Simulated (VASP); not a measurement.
These are MS2 meta-GGA, VASP's PBE PAW potentials (set 64) (plane waves; VASP) values and carry that method's errors.

Input for VASP

### KPOINTS
```
Automatic mesh
0
Gamma
9 9 9
0 0 0
```

**POSCAR**
```
InSb
1
    0.0000000000     3.2603873831     3.2603873831
    3.2603873831     0.0000000000     3.2603873831
    3.2603873831     3.2603873831    -0.0000000000
In Sb
1 1
Direct
  0.0000000000   0.0000000000   0.0000000000
  0.2500000000   0.2500000000   0.2500000000
```

### INCAR
```
SYSTEM = InSb
PREC = Accurate
ENCUT = 520
EDIFF = 1E-6
NELM = 100
ALGO = Normal
LREAL = .FALSE.
LASPH = .TRUE.
ISMEAR = 1
SIGMA = 0.1
METAGGA = MS2
LMIXTAU = .TRUE.
LMAXMIX = 4
LWAVE = .FALSE.
LCHARG = .FALSE.
IBRION = 2
ISIF = 3
NSW = 60
EDIFFG = -0.01
```

POTCAR, in this order: In_d Sb (PBE.64 set). Program: vasp_std.

Unless said otherwise, spin-orbit coupling is left out, though it shifts the bands of the heavy elements here.

Question: Estimate the energy per atom (σ→0), volume per atom, band gap (on the k-mesh).

Answer: 
The energy per atom (σ→0) is 0.110 eV/atom, the band gap (on the k-mesh) is none (metal, semimetal or under 0.01 eV) and the volume per atom comes out as 34.57 Å^3/atom.

OSZICAR:
```
...
DAV:   4     0.219072680890E+00    0.16809E-04   -0.27004E-04  1085   0.309E-01    0.592E-02
DAV:   5     0.219073916651E+00    0.12358E-05   -0.22095E-05   965   0.854E-02    0.409E-02
DAV:   6     0.219068248790E+00   -0.56679E-05   -0.96049E-06   910   0.532E-02    0.159E-02
DAV:   7     0.219069567222E+00    0.13184E-05   -0.14616E-05  1005   0.663E-02    0.468E-03
DAV:   8     0.219072522949E+00    0.29557E-05   -0.65653E-06   910   0.307E-02    0.357E-03
DAV:   9     0.219071171984E+00   -0.13510E-05   -0.44094E-06   910   0.260E-02    0.122E-03
DAV:  10     0.219070911678E+00   -0.26031E-06   -0.96068E-08   455   0.420E-03
   2 F= 0.21907091E+00 E0= 0.21905581E+00  d E =-.261772E-04
```

The compound is InSb in the zinc blende structure. This run relaxes it. Symmetry was kept, so distortions that lower it aren't found. The start is the result of an earlier pass.
